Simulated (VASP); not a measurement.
Set up this calculation in VASP 6.6.1, as the native input.

- Task: single point
- Functional: PBE
- Potentials or basis: VASP PAW PBE potentials, release 64 (C, F)
- Cutoff: 400 eV
- k mesh: 1 × 1 × 1
- Occupations: gaussian, width 0.01 eV
- Spin: no spin polarisation
- Further INCAR settings: ALGO = Fast; EDIFF = 1e-06; ISYM = 0

The structure of CF4 lies in POSCAR:

```
CF4                                     
1.0
   12.5430149288      0.0000000000      0.0000000000
    0.0000000000     13.0430149288      0.0000000000
    0.0000000000      0.0000000000     13.5430149288
  C               F             
     1     4
Selective dynamics
Direct
     0.4999999938000030    0.5038334516000020    0.5000000197999981   F   F   F
     0.4108550892852712    0.4697829931282892    0.4556695974732451   T   T   T
     0.4803397291935710    0.5202988281108399    0.5963033369459901   T   T   T
     0.5775192671164548    0.4332963787055970    0.4906425863438669   T   T   T
     0.5312876541221038    0.5919520167732998    0.4573850555596225   T   T   T
```

These files were run (other wordings do the same):

INCAR

```
SYSTEM = CF4
  PREC = Accurate
  ENCUT = 400
  EDIFF = 1E-6
  ISMEAR = 0
  SIGMA = 0.01
  LREAL = .False.
  LASPH = .True.
  NELM = 100
  ALGO = Fast
  ISIF = 2
  LWAVE = .False.
  LCHARG = .False.
  GGA = PE
  ISYM = 0
```

KPOINTS

```
Automatic mesh
0
Gamma
  1 1 1
  0 0 0
```

Potentials or basis: VASP PAW PBE potentials, release 64 (C, F).

The run is started by

```sh
$ cat potpaw_PBE.64/C/POTCAR potpaw_PBE.64/F/POTCAR > POTCAR
$ mpirun -np 4 vasp_gam > vasp.out
```

Results of the run:

```yaml
Largest_force: 0.004 eV/Å
Gap_between_the_frontier_levels: 9.93 eV
```

Wall time 19 s on 4 MPI ranks on Intel(R) Xeon(R) 6975P-C (Granite Rapids) (shared host), peak memory 0.46 GiB a rank.
